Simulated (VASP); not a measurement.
Input:

```
Sc
1.0
    1.45438    -2.51907     0.00000
    1.45438     2.51907     0.00000
    0.00000     0.00000     4.51782
Sc
2
Cartesian
  1.45438   0.83969   1.12945
  1.45438  -0.83969   3.38836
```

All values below come from LDA (Ceperley-Alder, Perdew-Zunger), VASP's LDA PAW potentials (set 64) (plane waves; VASP 6.6.1). Run with 500 eV cut-off, 14×14×8 Γ-centred mesh, first-order Methfessel-Paxton smearing of 0.10 eV, potentials Sc_sv.

Energy and stress use the plane-wave basis of the starting cell.

Task: The ions, cell shape and volume at an external pressure of 45.0 GPa are relaxed. Predict the relaxed structure.

Result: 
```
Sc
1.0
    1.40273    -2.42960     0.00000
    1.40273     2.42960     0.00000
    0.00000     0.00000     4.40782
Sc
2
Direct
  0.33333   0.66667   0.25000
  0.66667   0.33333   0.75000
```
Space group P6_3/mmc (194), at a tolerance of 0.03 Å.

Task: How do energy and volume change from the first to the last step?

Result: The energy (σ→0) changes by +354.3 meV/atom and the volume by -9.2 %, in 6 ionic steps.

| step | E(σ→0) (eV) | max force (eV/Å) | pressure (GPa) | volume (Å³) |
|---|---|---|---|---|
| 1 | -12.5241 | 0.000 | 30.00 | 33.10 |
| 2 | -10.4361 | 0.000 | 72.21 | 26.22 |
| 3 | -11.8485 | 0.000 | 44.39 | 30.17 |
| 4 | -11.8196 | 0.000 | 45.01 | 30.06 |
| 5 | -11.8183 | 0.000 | 45.02 | 30.06 |
| 6 | -11.8155 | 0.000 | 45.02 | 30.04 |

The material is Sc in the hcp structure. This run relaxes it under an external pressure of 45 GPa, where hcp is no longer the stable phase: scandium turns into a more complex structure at lower pressure. Symmetry was kept, so distortions that lower it aren't found.
